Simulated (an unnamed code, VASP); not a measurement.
# H17C8S3NO5F6: VASP beside the unnamed code

One calculation is typed for both programs; each brings its own data sets. How far apart do they land? The cell is taken from a series of runs on this material, whose earlier steps may have relaxed, scaled, displaced or heated it; both programs get it as it stands.

Main program and level: unnamed code; plane waves, with VASP 6.6.1 beside it; PBE with D4.

### 1. Set-up

The cell holds 120 atoms: 24 C, 9 S, 51 H, 3 N, 15 O and 18 F. Cell: a = 10.614 Å, b = 10.614 Å, c = 10.614 Å, α = 90.0°, β = 90.0°, γ = 90.0°.

### 2. VASP: single point, PBE with D4, pair 1

With cell and atoms fixed, the geometry can't cause a difference; cores, projectors, grids and the points listed under the comparison can.

Lines of VASP's logs that name or quote its potential files are left out.

The input, INCAR:

```
SYSTEM = H17C8S3NO5F6
PREC = Accurate
ENCUT = 600
EDIFF = 1E-06
NELM = 120
ISMEAR = 0
SIGMA = 0.01
LREAL = Auto
ALGO = Normal
GGA = PE
IVDW = 13
NBANDS = 304
LORBIT = 11
LWAVE = .FALSE.
LCHARG = .FALSE.
ISIF = 2
LASPH = .TRUE.
GGA_COMPAT = .FALSE.
EFERMI = MIDGAP
NCORE = 4
```

The input, POSCAR:

```
H17C8S3NO5F6
1.0
   10.6138600000      0.0000000000      0.0000000000
    0.0000000000     10.6138600000      0.0000000000
    0.0000000000      0.0000000000     10.6138600000
C S H N O F
24 9 51 3 15 18
Direct
    0.4050400000      0.7939400000      0.7138600000
    0.2679400000      0.7665300000      0.7292000000
    0.0585200000      0.6427700000      0.6406000000
    0.0702300000      0.5060400000      0.6860200000
    0.1507700000      0.8577400000      0.5267500000
    0.2592200000      0.9501100000      0.4907800000
    0.1894400000      0.1269500000      0.8226000000
    0.2442600000      0.1358500000      0.9548100000
    0.4530500000      0.1070000000      0.1134300000
    0.4500100000      0.0031000000      0.2086300000
    0.4805600000      0.1655200000      0.8804700000
    0.6069400000      0.1219100000      0.8367200000
    0.8566900000      0.4575700000      0.3673000000
    0.7607900000      0.4620500000      0.2578700000
    0.6758200000      0.4734400000      0.0202600000
    0.6940500000      0.4870600000      0.8799000000
    0.8526500000      0.3055400000      0.0980100000
    0.9278700000      0.2648500000      0.9772200000
    0.2412200000      0.3325300000      0.2770000000
    0.5088100000      0.4054800000      0.5873600000
    0.7629400000      0.8355600000      0.0663600000
    0.0917700000      0.7159900000      0.2074400000
    0.7615600000      0.7927200000      0.5732500000
    0.9550300000      0.1548600000      0.5023800000
    0.2124900000      0.7094200000      0.5797400000
    0.3922600000      0.0490700000      0.9639900000
    0.8280900000      0.4717700000      0.0991600000
    0.3940900000      0.3992800000      0.3016000000
    0.4161800000      0.2839400000      0.5156000000
    0.9150500000      0.8782700000      0.0129000000
[... 84 atom lines left out ...]
    0.6483300000      0.7885500000      0.6354400000
    0.8473300000      0.8092000000      0.6687600000
    0.7798400000      0.6702900000      0.5386000000
    0.9908400000      0.1014500000      0.6156500000
    0.0194800000      0.0928700000      0.4049700000
    0.9918800000      0.2756200000      0.5009200000
```

The input, KPOINTS:

```
Automatic mesh
0
Gamma
1 1 1
0 0 0
```

Potentials, in the order of the species: C, S, H, N, O and F (PBE family, release 64).

Started as:

```
> mpirun -np 16 vasp_gam
```

Numbers of over 12 decimals in the logs are rounded to 6 here.

Log:

```text
[banner, memory and clock lines left out]
running   16 mpi-ranks, on    1 nodes
[...]
LDA part: xc-table for (Slater+PW92), standard interpolation
 POSCAR, INCAR and KPOINTS ok, starting setup
[...]
entering main loop
       N       E                     dE             d eps       ncg     rms          rms(c)
DAV:   1     0.392092436042E+04    0.39209E+04   -0.26977E+05   616   0.155E+03
DAV:   2    -0.321717919340E+03   -0.42426E+04   -0.40399E+04   744   0.356E+02
DAV:   3    -0.690577215731E+03   -0.36886E+03   -0.36547E+03   736   0.108E+02
DAV:   4    -0.698307959603E+03   -0.77307E+01   -0.76829E+01   752   0.168E+01
[...]
DAV:  17    -0.629272069707E+03    0.11413E-04   -0.79327E-06   784   0.195E-02    0.680E-03
DAV:  18    -0.629272069671E+03    0.36471E-07   -0.13895E-05   744   0.972E-03    0.530E-03
DAV:  19    -0.629272069718E+03   -0.47014E-07   -0.18231E-06   552   0.366E-03
   1 F= -.63751738E+03 E0= -.63751738E+03  d E =0.000000E+00
```

Parts of OUTCAR (step 2):

```text
  FREE ENERGIE OF THE ION-ELECTRON SYSTEM (eV)
  ---------------------------------------------------
  free  energy   TOTEN  =      -637.5173788975 eV

  energy  without entropy=     -637.5173788975  energy(sigma->0) =     -637.51737890
```

The run ends at a pressure of 2.49 GPa, with forces up to 4.9 eV/Å.

### 3. The unnamed code: single point, PBE with D4, pair 1

The unnamed code runs on its default PAW (the set named soft_2) files.

The same cell, functional and mesh now go to the unnamed code, which takes its cutoff from its data sets.

The input, input.yaml:

```yaml
crystal:
  lattice:
    - [10.61386, 0.0, 0.0]
    - [0.0, 10.61386, 0.0]
    - [0.0, 0.0, 10.61386]
  atoms:
    - { symbol: C, position: [0.40504, 0.79394, 0.71386] }
    - { symbol: C, position: [0.26794, 0.76653, 0.7292] }
    - { symbol: S, position: [0.21249, 0.70942, 0.57974] }
    - { symbol: C, position: [0.05852, 0.64277, 0.6406] }
    - { symbol: C, position: [0.07023, 0.50604, 0.68602] }
    - { symbol: C, position: [0.15077, 0.85774, 0.52675] }
    - { symbol: C, position: [0.25922, 0.95011, 0.49078] }
    - { symbol: H, position: [0.45461, 0.80515, 0.81001] }
    - { symbol: H, position: [0.45255, 0.7161, 0.66356] }
    - { symbol: H, position: [0.4141, 0.87994, 0.65506] }
    - { symbol: H, position: [0.27138, 0.68726, 0.79092] }
    - { symbol: H, position: [0.21376, 0.84901, 0.77328] }
    - { symbol: H, position: [0.0197, 0.70502, 0.70901] }
    - { symbol: H, position: [0.99592, 0.64677, 0.55424] }
    - { symbol: H, position: [0.98535, 0.46748, 0.73368] }
    - { symbol: H, position: [0.14785, 0.49974, 0.75032] }
    - { symbol: H, position: [0.08595, 0.43941, 0.60941] }
    - { symbol: H, position: [0.08476, 0.83632, 0.45742] }
    - { symbol: H, position: [0.09082, 0.89235, 0.60157] }
    - { symbol: H, position: [0.34309, 0.90708, 0.44961] }
    - { symbol: H, position: [0.28877, 0.00402, 0.5708] }
    - { symbol: H, position: [0.22478, 0.01471, 0.41427] }
    - { symbol: C, position: [0.18944, 0.12695, 0.8226] }
    - { symbol: C, position: [0.24426, 0.13585, 0.95481] }
    - { symbol: S, position: [0.39226, 0.04907, 0.96399] }
    - { symbol: C, position: [0.45305, 0.107, 0.11343] }
    - { symbol: C, position: [0.45001, 0.0031, 0.20863] }
    - { symbol: C, position: [0.48056, 0.16552, 0.88047] }
    - { symbol: C, position: [0.60694, 0.12191, 0.83672] }
    - { symbol: H, position: [0.24297, 0.18915, 0.75707] }
    - { symbol: H, position: [0.09653, 0.16695, 0.80966] }
    - { symbol: H, position: [0.19696, 0.0314, 0.78357] }
    - { symbol: H, position: [0.181, 0.10159, 0.02607] }
    - { symbol: H, position: [0.26528, 0.23684, 0.97963] }
    - { symbol: H, position: [0.40924, 0.19326, 0.13217] }
    - { symbol: H, position: [0.5551, 0.12175, 0.11147] }
    - { symbol: H, position: [0.35069, 0.98528, 0.22187] }
    - { symbol: H, position: [0.48547, 0.91334, 0.16457] }
    - { symbol: H, position: [0.5009, 0.02468, 0.29405] }
    - { symbol: H, position: [0.42806, 0.20825, 0.79825] }
    - { symbol: H, position: [0.48516, 0.24915, 0.93992] }
    - { symbol: H, position: [0.59897, 0.06767, 0.75572] }
    - { symbol: H, position: [0.63932, 0.06274, 0.91181] }
    - { symbol: H, position: [0.67402, 0.19584, 0.82937] }
    - { symbol: C, position: [0.85669, 0.45757, 0.3673] }
    - { symbol: C, position: [0.76079, 0.46205, 0.25787] }
    - { symbol: S, position: [0.82809, 0.47177, 0.09916] }
    - { symbol: C, position: [0.67582, 0.47344, 0.02026] }
    - { symbol: C, position: [0.69405, 0.48706, 0.8799] }
    - { symbol: C, position: [0.85265, 0.30554, 0.09801] }
    - { symbol: C, position: [0.92787, 0.26485, 0.97722] }
[... 13 lines left out ...]
    - { symbol: H, position: [0.87306, 0.26308, 0.89157] }
    - { symbol: H, position: [0.95998, 0.16428, 0.98878] }
    - { symbol: "N", position: [0.4551, 0.28742, 0.37868] }
    - { symbol: S, position: [0.39409, 0.39928, 0.3016] }
    - { symbol: O, position: [0.44692, 0.41772, 0.18156] }
    - { symbol: O, position: [0.37543, 0.51631, 0.37224] }
    - { symbol: C, position: [0.24122, 0.33253, 0.277] }
    - { symbol: F, position: [0.22877, 0.20598, 0.29467] }
    - { symbol: F, position: [0.2131, 0.3476, 0.15383] }
    - { symbol: F, position: [0.14308, 0.38421, 0.34264] }
    - { symbol: S, position: [0.41618, 0.28394, 0.5156] }
    - { symbol: O, position: [0.28305, 0.30829, 0.53567] }
    - { symbol: O, position: [0.45716, 0.16496, 0.57026] }
    - { symbol: C, position: [0.50881, 0.40548, 0.58736] }
    - { symbol: F, position: [0.59903, 0.45839, 0.51004] }
    - { symbol: F, position: [0.43495, 0.49877, 0.63043] }
    - { symbol: F, position: [0.57258, 0.36039, 0.68976] }
    - { symbol: "N", position: [0.95184, 0.7361, 0.00262] }
    - { symbol: S, position: [0.91505, 0.87827, 0.0129] }
    - { symbol: O, position: [0.89255, 0.94586, 0.89423] }
    - { symbol: O, position: [0.97698, 0.94175, 0.11384] }
    - { symbol: C, position: [0.76294, 0.83556, 0.06636] }
    - { symbol: F, position: [0.69709, 0.94239, 0.09217] }
    - { symbol: F, position: [0.76086, 0.76415, 0.1686] }
    - { symbol: F, position: [0.70031, 0.77118, 0.97602] }
    - { symbol: S, position: [0.09469, 0.71413, 0.03327] }
    - { symbol: O, position: [0.12786, 0.58708, 0.99955] }
    - { symbol: O, position: [0.1859, 0.80555, 0.98744] }
    - { symbol: C, position: [0.09177, 0.71599, 0.20744] }
    - { symbol: F, position: [0.97006, 0.723, 0.25423] }
    - { symbol: F, position: [0.14374, 0.61105, 0.25409] }
    - { symbol: F, position: [0.16029, 0.81165, 0.2592] }
    - { symbol: "N", position: [0.74114, 0.02349, 0.54832] }
    - { symbol: S, position: [0.75986, 0.91164, 0.44997] }
    - { symbol: O, position: [0.88324, 0.89542, 0.39514] }
    - { symbol: O, position: [0.6517, 0.88065, 0.37234] }
    - { symbol: C, position: [0.76156, 0.79272, 0.57325] }
    - { symbol: F, position: [0.64833, 0.78855, 0.63544] }
    - { symbol: F, position: [0.84733, 0.8092, 0.66876] }
    - { symbol: F, position: [0.77984, 0.67029, 0.5386] }
    - { symbol: S, position: [0.7836, 0.15751, 0.49801] }
    - { symbol: O, position: [0.74923, 0.18995, 0.36999] }
    - { symbol: O, position: [0.74786, 0.25747, 0.58517] }
    - { symbol: C, position: [0.95503, 0.15486, 0.50238] }
    - { symbol: F, position: [0.99084, 0.10145, 0.61565] }
    - { symbol: F, position: [0.01948, 0.09287, 0.40497] }
    - { symbol: F, position: [0.99188, 0.27562, 0.50092] }
    - { symbol: O, position: [0.51349, 0.6956, 0.24701] }
    - { symbol: H, position: [0.4542, 0.64223, 0.29714] }
    - { symbol: H, position: [0.55655, 0.75689, 0.30416] }
    - { symbol: O, position: [0.34873, 0.47247, 0.90547] }
    - { symbol: H, position: [0.41445, 0.53261, 0.93612] }
    - { symbol: H, position: [0.2661, 0.49301, 0.94581] }
    - { symbol: O, position: [0.42076, 0.68946, 0.02304] }
    - { symbol: H, position: [0.46376, 0.6888, 0.10687] }
    - { symbol: H, position: [0.35997, 0.76134, 0.01949] }
kpoints:
  mp_grid: { grid: [1, 1, 1] }
hamiltonian:
  xc: pbe
  dispersion: d4
scf:
  occupations: { method: fixed }
output:
  forces: true
  stress: true
  populations: true
  dos:
    method: { smearing: { sigma: 0.1 } }
    de: 0.1
    projected: { site_lists: { C: [C], F: [F], H: [H], "N": ["N"], O: [O] } }
  eigenvalues: true
  write_density: true
  write_potential: true
  volumetric_format: npy
```

Started as:

```
> dft run input.yaml --threads 8 --pin off --max-ram 15872MiB --backend cpu --events-out ev --progress --plain --runs-dir out
```

Log:

```text
Engine: dft, aarch64-unknown-linux-gnu
Pseudopotentials: kind: paw
Pseudopotential: C, paw, valence charge 4, recommended cutoff 420 eV (normal), C.paw
Pseudopotential: S, paw, valence charge 6, recommended cutoff 420 eV (normal), S.paw
Pseudopotential: H, paw, valence charge 1, recommended cutoff 420 eV (normal), H.paw
Pseudopotential: N, paw, valence charge 5, recommended cutoff 420 eV (normal), N.paw
Pseudopotential: O, paw, valence charge 6, recommended cutoff 420 eV (normal), O.paw
Pseudopotential: F, paw, valence charge 7, recommended cutoff 420 eV (normal), F.paw
Functional definition: PBE
  parameter kappa = 0.804
  parameter beta = 0.066725
  exchange = pbe_x(kappa = kappa, mu = beta*pi^2/3)
  correlation = pbe_c(beta = beta)
Crystal: 120 atoms, lattice volume = 1195.694 Å³
Basis set: ecut = 420 eV, 23439 PW (Γ), exchange–correlation on 144×144×144 points (8 copies of the dense FFT grid, shifted against one another)
Bands: 336, of which v1, the nominal top of the filled ones, is band 216 counted from 1 (215 counted from 0)
Symmetry: 1 space group operations
Space group: P1 (ITA 1), of the structure as read, at distance tolerance 1.1e-4 Å
k-points: 1
Non-local potential: C, projectors of the file, l = 0: 2, l = 1: 2, l = 2: 1
Non-local potential: S, projectors of the file, l = 0: 2, l = 1: 2, l = 2: 2
Non-local potential: H, projectors of the file, l = 0: 2, l = 1: 1
Non-local potential: N, projectors of the file, l = 0: 2, l = 1: 2, l = 2: 1
Non-local potential: O, projectors of the file, l = 0: 2, l = 1: 2, l = 2: 1
Non-local potential: F, projectors of the file, l = 0: 2, l = 1: 2, l = 2: 1
PAW form: soft (Blöchl's): semilocal exchange-correlation on the pseudo side does not see the compensation charge
PAW one-centre angular grid: C, 110 points (default); XC on 64 Gauss nodes
PAW one-centre angular grid: S, 110 points (default); XC on 64 Gauss nodes
PAW one-centre angular grid: H, 110 points (default); XC on 64 Gauss nodes
PAW one-centre angular grid: N, 110 points (default); XC on 64 Gauss nodes
PAW one-centre angular grid: O, 110 points (default); XC on 64 Gauss nodes
PAW one-centre angular grid: F, 110 points (default); XC on 64 Gauss nodes
Initial density: superposition of atomic densities (neutral atoms: chi_scale 0, normalization atom), corrected by the library's trained network
Initial wavefunctions: pseudopotential atomic-orbital guess
Functional: x = pbe(κ = 0.804, μ = 0.219515), c = pbe(β = 0.066725)
SCF iter   1: F=—  HF=-39152.358861 eV  |F-HF|=—  |Δ(HF+E_count)|=         —  Δρ=5.97e-3  dr2=5.39e-1  ethr=1.77e-3  ⟨swp⟩=4.0  Hψ=1250  notcnv=0  defer=115
preconditioner: auto → Resta (q_TF=auto, 2.303 Å⁻¹)  ε∞=2.8  [insulator: Δε(μ)=4.380 eV  Ē_g=15.759 eV  n_scr=250 (ndim 8)  ℏωp=21.4 eV  f_vac=0.172  ε∞_Penn≈2.8]
SCF iter   2: F=—  HF=-39152.191314 eV  |F-HF|=—  |Δ(HF+E_count)|=   1.68e-1  Δρ=2.95e-3  dr2=9.83e-2  ethr=1.25e-4  ⟨swp⟩=2.0  Hψ=448  notcnv=0  defer=118
SCF iter   3: F=—  HF=-39152.191611 eV  |F-HF|=—  |Δ(HF+E_count)|=   2.97e-4  Δρ=1.32e-3  dr2=2.53e-2  ethr=2.27e-5  ⟨swp⟩=2.0  Hψ=420  notcnv=0  defer=118
SCF iter   4: F=—  HF=-39152.189263 eV  |F-HF|=—  |Δ(HF+E_count)|=   2.35e-3  Δρ=4.88e-4  dr2=3.39e-3  ethr=5.85e-6  ⟨swp⟩=2.0  Hψ=420  notcnv=0  defer=118
SCF iter   5: F=—  HF=-39152.189112 eV  |F-HF|=—  |Δ(HF+E_count)|=   1.51e-4  Δρ=2.62e-4  dr2=8.76e-4  ethr=7.86e-7  ⟨swp⟩=2.0  Hψ=417  notcnv=0  defer=118
SCF iter   6: F=—  HF=-39152.189051 eV  |F-HF|=—  |Δ(HF+E_count)|=   6.17e-5  Δρ=8.93e-5  dr2=1.04e-4  ethr=2.03e-7  ⟨swp⟩=2.0  Hψ=416  notcnv=0  defer=114
SCF iter   7: F=—  HF=-39152.189066 eV  |F-HF|=—  |Δ(HF+E_count)|=   1.59e-5  Δρ=3.01e-5  dr2=1.06e-5  ethr=2.41e-8  ⟨swp⟩=2.0  Hψ=415  notcnv=0  defer=114
SCF iter   8: F=—  HF=-39152.190482 eV  |F-HF|=—  |Δ(HF+E_count)|=   1.42e-3  Δρ=1.86e-5  dr2=3.64e-6  ethr=2.46e-9  ⟨swp⟩=2.0  Hψ=550  notcnv=0  defer=114
SCF iter   9: F=—  HF=-39152.190482 eV  |F-HF|=—  |Δ(HF+E_count)|=   4.93e-9  Δρ=4.78e-6  dr2=2.74e-7  ethr=8.43e-10  ⟨swp⟩=2.0  Hψ=416  notcnv=0  defer=114
SCF iter  10: F=-39152.190482 eV  HF=-39152.190482 eV  |F-HF|=2.05e-9  |Δ(HF+E_count)|=   1.22e-7  Δρ=2.09e-6  dr2=4.83e-8  ethr=2.31e-11  ⟨swp⟩=22.0  Hψ=3158  notcnv=0
SCF 1 converged in 10 iterations: F = -39152.190482 eV  dr2 = 4.83e-8
  greatest PAW one-centre occupation: 0.935 electrons in one spin orbital (limit 2), on the F atom at site 93 (counted from 0), in its partial waves of l = 0
SCF converged after 10 iterations
Free energy (F): -39152.190482 eV
Harris-Foulkes:  -39152.190482 eV  (|F-HF|=2.05e-9)
Internal energy: -39152.190482 eV  (E = F + TS)
E sigma→0 (E₀):  -39152.190482 eV
Fermi energy:    0.835530 eV
--- Per-component energies (eV) ---
  E_band       = -3280.181848
  E_kinetic    = 10665.824387
  E_local      = -35855.999358  (includes V_loc(G=0)·N_el)
  E_nonlocal   = 3154.966912
[...]
atom  75  S     -1.92906099    -3.53629958     2.65519257
  atom  76  O      0.10744599     0.78443844     0.46273655
  atom  77  O      0.53027171     0.49290996     0.01234181
  atom  78  C      2.07157090     1.87486604     1.67027003
  atom  79  F     -1.02273976    -0.44888197     0.44846747
  atom  80  F     -0.06966588     0.07752591    -0.14952201
  atom  81  F     -1.02442595     0.17569833    -0.72745213
  atom  82  N      1.26323297    -0.98706320    -1.28404966
  atom  83  S     -1.31856858     1.57046467    -2.02155872
  atom  84  O      0.53160511    -0.61992343     0.93525607
  atom  85  O      0.84678047     1.27394414     1.01800081
  atom  86  C     -2.28349644     0.23499832     0.20225082
  atom  87  F     -0.00939905     0.12219289    -0.04502759
  atom  88  F      0.08944080    -0.19937555     0.34918088
  atom  89  F     -0.08050394     0.18507378    -0.27588777
  atom  90  S      0.90750578    -0.88379265    -0.97452636
  atom  91  O     -0.40964130    -1.09483880     0.22616423
  atom  92  O     -0.31556475     0.94014382     0.55038310
  atom  93  C     -0.11828804     0.49148727     2.24199065
  atom  94  F      1.78120085    -0.37197697    -0.59418084
  atom  95  F     -0.14497709    -0.28409367    -0.26457067
  atom  96  F     -0.40297260    -0.09347323    -0.74109439
  atom  97  N     -0.04118260     0.24325771    -0.61790348
  atom  98  S      0.29775143    -1.10535395     0.46250568
[...]
atom 113  H      0.63283936     0.49035170    -0.18487365
  atom 114  H     -0.45144324    -0.64588237    -0.56608426
  atom 115  O     -0.08703228    -0.26422220    -0.10387357
  atom 116  H     -1.62336229    -0.22580678     0.14197734
  atom 117  H      1.49733347     0.33026269    -0.17431762
  atom 118  O     -0.17240855     0.75331515    -0.31474491
  atom 119  H     -0.42107474     0.53385592    -0.23851201
  atom 120  H      0.75206348    -1.15056504     0.26080054
  max |Σ_I F_I| component: 2.14e-4 eV/Å
--- Stress (GPa, compression-positive) ---
        2.633965      -0.449541       0.195572
       -0.449541       1.817100       0.180000
        0.195571       0.180000       3.758927
  P = ⅓ Tr σ = 2.7367 GPa (27.367 kbar)
--- Band table (eV) ---
  k-point 0: bands = [... 212 lower, 0.4017, 0.4844, 0.6692, 0.8355, 5.0740, 5.1270, 5.2573, 5.3596, ... 116 higher]
--- Löwdin populations: 120 sites ---
  site symbol       q [e]
     0      C      4.4362
     1      C      4.3475
     2      S      5.1938
     3      C      4.3181
     4      C      4.4619
     5      C      4.3687
     6      C      4.4577
     7      H      0.8105
     8      H      0.7986
     9      H      0.8205
    10      H      0.7689
    11      H      0.8220
    12      H      0.7778
    13      H      0.8070
    14      H      0.7980
    15      H      0.7916
    16      H      0.7845
    17      H      0.7622
    18      H      0.7891
    19      H      0.8008
    20      H      0.7955
    21      H      0.7904
    22      C      4.4434
    23      C      4.3461
[...]
112      H      0.6146
   113      H      0.6098
   114      O      6.7393
   115      H      0.6201
   116      H      0.6180
   117      O      6.7322
   118      H      0.6281
   119      H      0.6312
  spilling = 0.014859 (of n_electrons = 432.000000)
```

Run time: 12 s. Hardware: 8 threads of Arm Neoverse V1, shared host; peak memory 1.5 GiB.

Reading the cycles: dr2 is the Hartree energy of the density residual (eV), the measure of convergence; HF is the Harris–Foulkes estimate of the energy, which meets the free energy F at convergence.

### 4. Side by side

Known differences besides the potentials themselves: fixed occupations in the unnamed code, narrow Gaussian smearing in VASP; the cutoff is 420 eV in the unnamed code and 600 eV in VASP (PREC = Accurate, projectors in real space). Total energies have different zeros and are not compared.

Both answers:

```
              quantity  unnamed  VASP  difference
        pressure (GPa)    2.74   2.49       +0.25
gap on the k mesh (eV)   4.239  4.238       0.000
```

Forces on 8 of the 120 atoms, those with the largest forces and the largest differences (eV/Å; atoms numbered as in POSCAR):

```
atom         unnamed x, y, z            VASP x, y, z
 C11   -0.359, 2.206, -2.367   -0.409, 2.155, -2.326
 C17   0.449, -2.270, -2.240   0.438, -2.192, -2.234
 C19  -3.828, -1.079, -0.618  -3.399, -0.884, -0.461
 C20     2.072, 1.875, 1.670     1.885, 1.544, 1.437
 C23   -0.818, -2.220, 3.292   -0.795, -1.871, 2.937
 S29   -1.929, -3.536, 2.655   -2.005, -3.682, 2.532
 N85    1.482, 0.529, -3.301    1.324, 0.653, -3.096
 O88   1.190, -0.540, -2.332   0.991, -0.613, -1.881
```

The forces differ by 124 meV/Å r.m.s., which is 13.6 % of the r.m.s. force of 0.914 eV/Å (both taken over all components). A gap on the mesh is an upper bound, since the band edges may lie between its points.

(Continued in part 2 of 3.)

[Lines on the potential files, build, host, timing and source positions are cut from VASP's logs without a mark.]

[Logs are printed without paths, hosts, clocks, repeated set-up lines and the standing remarks that a program may print on its own settings, such as how far it seeks lower states.]

[Hosts, paths, dates, database ids (printed as entryN), source tags and the programs' standing remarks are cut or masked in the printed files.]

[VASP runs that did not converge can be left out without a line of their own.]
